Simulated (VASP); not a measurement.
# LaTe (Fm-3m) in VASP: single point with PBEsol

Aim: the single point of LaTe with PBEsol.

All numbers are computed with VASP 6.6.1; they aren't measurements. Logs are shortened: lines on timing, memory, paths and dates and some standing lists are left out, and cuts for length are marked.

### 1 The cell of the first run

The structure is cubic, space group Fm-3m (No. 225). The conventional cell has a = 6.471 Å, b = 6.471 Å, c = 6.471 Å, α = 90.00°, β = 90.00°, γ = 90.00°. La (site symmetry m-3m) has 6 Te at 3.24 Å within 4.3 Å. Within 4.3 Å of Te (site symmetry m-3m) lie 6 La at 3.24 Å.

### 2 Single point, PBEsol

File INCAR:

```
SYSTEM = LaTe
PREC     = Accurate       ! precision mode
ENCUT    = 520            ! plane-wave cutoff, eV
EDIFF    = 1E-6           ! SCF threshold, eV
ISMEAR   = 0              ! smearing method
SIGMA    = 0.05           ! smearing width, eV
LREAL    = .False.        ! projectors in reciprocal space
LASPH    = .True.         ! aspherical terms in the spheres
NELM     = 80             ! most SCF steps
ALGO     = Normal         ! electronic algorithm
ISIF     = 2              ! what is computed and relaxed
LWAVE    = .False.        ! write WAVECAR
LCHARG   = .False.        ! write CHGCAR
GGA      = PS             ! functional
NBANDS   = 16             ! bands
```

File KPOINTS:

```
Automatic mesh
0
Gamma
  10 10 10
  0 0 0
```

File POSCAR:

```
LaTe
1.0
    0.0000000000      3.2355369420      3.2355369420
    3.2355369420      0.0000000000      3.2355369420
    3.2355369420      3.2355369420      0.0000000000
La Te
1 1
Direct
    0.5000000000      0.5000000000      0.5000000000
    0.0000000000      0.0000000000      0.0000000000
```

Potentials or basis: VASP PAW PBE potentials, release 64 (La, Te).

Started as:

```bash
cat potpaw_PBE.64/La/POTCAR potpaw_PBE.64/Te/POTCAR > POTCAR
mpirun -np 1 vasp_std > vasp.out
```

OUTCAR:

```text
SYSTEM = LaTe
   PREC = Accurate
   ENCUT = 520
   EDIFF = 1E-6
   ISMEAR = 0
   LREAL = .False.
   LASPH = .True.
   NELM = 80
   ISIF = 2
   GGA = PS

 ion  position               nearest neighbor table
   1  0.500  0.500  0.500-   2 3.24   2 3.24   2 3.24   2 3.24   2 3.24   2 3.24
   2  0.000  0.000  0.000-   1 3.24   1 3.24   1 3.24   1 3.24   1 3.24   1 3.24

  LATTYP: Found a face centered cubic cell.
 ALAT       =     6.4710738840

  Lattice vectors:

 A1 = (   0.0000000000,   3.2355369420,   3.2355369420)
 A2 = (   3.2355369420,   0.0000000000,   3.2355369420)
 A3 = (   3.2355369420,   3.2355369420,   0.0000000000)

Analysis of symmetry for initial positions (statically):
=====================================================================
 Subroutine PRICEL returns:
 Original cell was already a primitive cell.

 Routine SETGRP: Setting up the symmetry group for a
 face centered cubic supercell.

 Subroutine GETGRP returns: Found 48 space group operations
[... 9 lines left out ...]

 Routine SETGRP: Setting up the symmetry group for a
 face centered cubic supercell.

 Subroutine GETGRP returns: Found 48 space group operations
[... 11 lines left out ...]
                                     Primitive cell

  volume of cell :      67.7437

  direct lattice vectors                    reciprocal lattice vectors
     0.000000000  3.235536942  3.235536942    -0.154533856  0.154533856  0.154533856
     3.235536942  0.000000000  3.235536942     0.154533856 -0.154533856  0.154533856
     3.235536942  3.235536942  0.000000000     0.154533856  0.154533856 -0.154533856

  length of vectors
     4.575740225  4.575740225  4.575740225     0.267660490  0.267660490  0.267660490

  position of ions in fractional coordinates (direct lattice)
     0.500000000  0.500000000  0.500000000
     0.000000000  0.000000000  0.000000000

  ion indices of the primitive-cell ions
   primitive index   ion index
                 1           1
                 2           2

----------------------------------------------------------------------------------------

 KPOINTS: Automatic mesh

Automatic generation of k-mesh.
 Grid dimensions read from file:
 generate k-points for:   10   10   10

 Generating k-lattice:

  Cartesian coordinates                     Fractional coordinates (reciprocal lattice)
    -0.015453386  0.015453386  0.015453386     0.100000000  0.000000000  0.000000000
     0.015453386 -0.015453386  0.015453386     0.000000000  0.100000000  0.000000000
     0.015453386  0.015453386 -0.015453386     0.000000000  0.000000000  0.100000000

  Length of vectors
     0.026766049  0.026766049  0.026766049

  Shift w.r.t. Gamma in fractional coordinates (k-lattice)
     0.000000000  0.000000000  0.000000000

 Subroutine IBZKPT returns following result:
 ===========================================

 Found     47 irreducible k-points:

 Following reciprocal coordinates:
            Coordinates               Weight
  0.000000  0.000000  0.000000      1.000000
  0.100000  0.000000  0.000000      8.000000
  0.200000  0.000000  0.000000      8.000000
  0.300000  0.000000  0.000000      8.000000
  0.400000  0.000000  0.000000      8.000000
  0.500000  0.000000  0.000000      4.000000
[... 16 lines left out ...]
  0.300000  0.300000  0.000000      6.000000
  0.400000  0.300000  0.000000     24.000000
 [... further k-points ...]
   k-points           NKPTS =     47   k-points in BZ     NKDIM =     47   number of bands    NBANDS=     16
   number of dos      NEDOS =    301   number of ions     NIONS =      2
   total plane-waves  NPLWV =  46656
   dimension x,y,z NGX =    36 NGY =   36 NGZ =   36
   dimension x,y,z NGXF=    72 NGYF=   72 NGZF=   72
   ions per type =               1   1
   NGX,Y,Z   is equivalent  to a cutoff of  13.08, 13.08, 13.08 a.u.
   NGXF,Y,Z  is equivalent  to a cutoff of  26.16, 26.16, 26.16 a.u.
 SYSTEM =  LaTe
   PREC   = accura    normal or accurate (medium, high low for compatibility)
   ISTART =      0    job   : 0-new  1-cont  2-samecut
   ICHARG =      2    charge: 1-file 2-atom 10-const
   ISPIN  =      1    spin polarized calculation?
   LNONCOLLINEAR =      F non collinear calculations
   LSORBIT =      F    spin-orbit coupling
   LASPH  =      T    aspherical Exc in radial PAW
   ENCUT  =  520.0 eV  38.22 Ry    6.18 a.u.   8.51  8.51  8.51*2*pi/ulx,y,z
   NELM   =     80;   NELMIN=  2; NELMDL= -5     # of ELM steps
   EDIFF  = 0.1E-05   stopping-criterion for ELM
   LREAL  =      F    real-space projection
   EDIFFG = 0.1E-04   stopping-criterion for IOM
   NSW    =      0    number of steps for IOM
   IBRION =     -1    ionic relax: 0-MD 1-quasi-New 2-CG
   NFREE  =      0    steps in history (QN), initial steepest desc. (CG)
   ISIF   =      2    stress and relaxation
   ISYM   =      2    0-nonsym 1-usesym 2-fastsym
   POTIM  = 0.5000    time-step for ionic-motion
   TEBEG  =    0.0;   TEEND  =   0.0 temperature during run
   PSTRESS=    0.0 pullay stress
   NELECT =      17.0000    total number of electrons
   NUPDOWN=      -1.0000    fix difference up-down
   EMIN   =  10.00;   EMAX   =-10.00  energy-range for DOS
   EFERMI =   0.00;   METHOD = LEGACY
   ISMEAR =     0;   SIGMA  =   0.05  broadening in eV -4-tet -1-fermi 0-gaus
   EFERMI_NEDOS =   21; number of points for ismear=-14 and -15
   IALGO  =     38    algorithm
   IMIX   =      4    mixing-type and parameters
     AMIX     =   0.40;   BMIX     =  1.00
     AMIX_MAG =   1.60;   BMIX_MAG =  1.00
  volume/ion in A,a.u.               =      33.87       228.58
  Fermi-wavevector in a.u.,A,eV,Ry     =   1.032606  1.951343 14.507563  1.066276
  Thomas-Fermi vector in A             =   2.166812
   LORBIT       =      0    0 simple, 1 ext, 2 COOP (PROOUT), +10 PAW based schemes
   GGA     = PS    functional components
   LHFCALC =     F    Hartree Fock is set to
   AEXX    =    0.0000 exact exchange contribution
   IVDW    =     0    specifies the selected vdW correction
   LEPSILON=     F    determine dielectric tensor
   LRPA    =     F    only Hartree local field effects (RPA)
 non-spin polarized calculation
 Gauss-broadening in eV      SIGMA  =   0.05
  energy-cutoff  :      520.00
  volume of cell :       67.74
 maximum number of plane-waves:      1850
 NGX is ok and might be reduce to    36
   NGX = 17   NGY = 17   NGZ = 17

 number of electron      16.9999999 magnetization

 Free energy of the ion-electron system (eV)
  ---------------------------------------------------
  ext. energy  EPLUGINS =         0.00000000
  ---------------------------------------------------
  free energy    TOTEN  =       -12.05298459 eV

  energy without entropy =      -12.05091291  energy(sigma->0) =      -12.05194875

 E-fermi :   8.0845     XC(G=0):  -9.6128

 val. band max:        8.0676355041   @ k =  -0.1000   0.1000   0.0000
 cond. band min:       8.0866622355   @ k =  -0.4000   0.4000   0.2000
 fundamental gap:      0.0190267314
 Fermi energy:         8.0845346840

 k-point     1 :       0.0000    0.0000    0.0000
  band No.  band energies     occupation
      1     -25.4168      2.00000
      2      -9.0733      2.00000
      3      -9.0733      2.00000
      4      -9.0733      2.00000
      5      -4.2250      2.00000
      6       5.7650      2.00000
[... 8 lines left out ...]
     15       9.4808      0.00000
     16       9.5802      0.00000

 k-point     2 :       0.1000    0.0000    0.0000
  band No.  band energies     occupation
      1     -25.4148      2.00000
      2      -9.1217      2.00000
      3      -9.0747      2.00000
      4      -9.0747      2.00000
      5      -4.1273      2.00000
      6       5.3136      2.00000
[... 8 lines left out ...]
     15       9.5815      0.00000
     16       9.5937      0.00000

 k-point     3 :       0.2000    0.0000    0.0000
  band No.  band energies     occupation
      1     -25.4096      2.00000
      2      -9.2419      2.00000
      3      -9.0782      2.00000
      4      -9.0782      2.00000
      5      -3.8711      2.00000
      6       4.4446      2.00000
[... 8 lines left out ...]
     15       9.5848      0.00000
     16       9.6414      0.00000

 k-point     4 :       0.3000    0.0000    0.0000
  band No.  band energies     occupation
      1     -25.4032      2.00000
      2      -9.3800      2.00000
      3      -9.0825      2.00000
      4      -9.0825      2.00000
      5      -3.5484      2.00000
      6       3.6262      2.00000
[... 8 lines left out ...]
     15       9.5889      0.00000
     16       9.7580      0.00000

 k-point     5 :       0.4000    0.0000    0.0000
  band No.  band energies     occupation
      1     -25.3980      2.00000
      2      -9.4845      2.00000
      3      -9.0860      2.00000
      4      -9.0860      2.00000
      5      -3.2772      2.00000
      6       3.0554      2.00000
[... 8 lines left out ...]
     15       9.5922      0.00000
     16      10.0080      0.00000

 k-point     6 :       0.5000    0.0000    0.0000
  band No.  band energies     occupation
      1     -25.3960      2.00000
      2      -9.5230      2.00000
      3      -9.0873      2.00000
      4      -9.0873      2.00000
      5      -3.1699      2.00000
      6       2.8491      2.00000
[... 8 lines left out ...]
     15       9.5934      0.00000
     16      10.1879      0.00000
[... 267 lines left out ...]
 k-point    21 :      -0.3000    0.2000    0.0000
  band No.  band energies     occupation
      1     -25.3960      2.00000
      2      -9.4080      2.00000
      3      -9.1806      2.00000
      4      -9.0881      2.00000
      5      -3.4086      2.00000
      6       3.3153      2.00000
[... 8 lines left out ...]
     15       9.5562      0.00000
     16       9.9348      0.00000

 k-point    22 :      -0.2000    0.2000    0.0000
  band No.  band energies     occupation
      1     -25.4009      2.00000
      2      -9.3514      2.00000
      3      -9.1557      2.00000
      4      -9.0749      2.00000
      5      -3.5497      2.00000
      6       3.5623      2.00000
[... 8 lines left out ...]
     15       9.5644      0.00000
     16       9.7602      0.00000

 k-point    23 :       0.3000    0.3000    0.0000
  band No.  band energies     occupation
      1     -25.3986      2.00000
      2      -9.2983      2.00000
      3      -9.1451      2.00000
      4      -9.1451      2.00000
      5      -3.7542      2.00000
      6       3.7429      2.00000
[... 8 lines left out ...]
     15       9.6147      0.00000
     16       9.7322      0.00000

 k-point    24 :       0.4000    0.3000    0.0000
  band No.  band energies     occupation
      1     -25.3944      2.00000
      2      -9.3361      2.00000
      3      -9.1654      2.00000
      4      -9.1551      2.00000
      5      -3.7238      2.00000
      6       3.8448      2.00000
[... 8 lines left out ...]
     15       9.5863      0.00000
     16       9.7626      0.00000

 [... further k-points ...]
[... 5 lines left out ...]
  --------------------------------------------------------------------------------------
  -------------------------------------------------------------------------------------
  Total       -0.9145777     -0.9145777     -0.9145777      0.0000000      0.0000000      0.0000000
  in kB      -21.6302788    -21.6302788    -21.6302788      0.0000000      0.0000000      0.0000000
  external PRESSURE =     -21.6302788 kB  Pullay stress =       0.0000000 kB

 VOLUME and BASIS-vectors are now :
 -----------------------------------------------------------------------------
  energy-cutoff  :      520.00
  volume of cell :       67.74
      direct lattice vectors                 reciprocal lattice vectors
     0.000000000  3.235536942  3.235536942    -0.154533856  0.154533856  0.154533856
     3.235536942  0.000000000  3.235536942     0.154533856 -0.154533856  0.154533856
     3.235536942  3.235536942  0.000000000     0.154533856  0.154533856 -0.154533856

 POSITION                                       TOTAL-FORCE (eV/Angst)
 -----------------------------------------------------------------------------------
      3.23554      3.23554      3.23554         0.000000      0.000000      0.000000
      0.00000      0.00000      0.00000        -0.000000     -0.000000     -0.000000
 -----------------------------------------------------------------------------------
    total drift:                                0.000000      0.000000      0.000000

  FREE ENERGIE OF THE ION-ELECTRON SYSTEM (eV)
  ---------------------------------------------------
  free  energy   TOTEN  =       -12.0529845869 eV

  energy  without entropy=      -12.0509129062  energy(sigma->0) =      -12.05194875
```

It took 40 s on 1 thread of Intel Xeon Platinum 8488C (Sapphire Rapids), shared host; peak memory 0.24 GiB.

Results:

| Quantity | Value |
| --- | --- |
| Free energy | -12.0530 eV |
| Pressure | -2.2 GPa |
| Band gap on the k mesh | zero (an odd number of electrons rules out a gap without spin polarisation) |

Caveat: the PAW data sets were made with another functional, which shifts forces and pressure a little; spin-orbit coupling is left out, which moves the levels of the heavy elements.
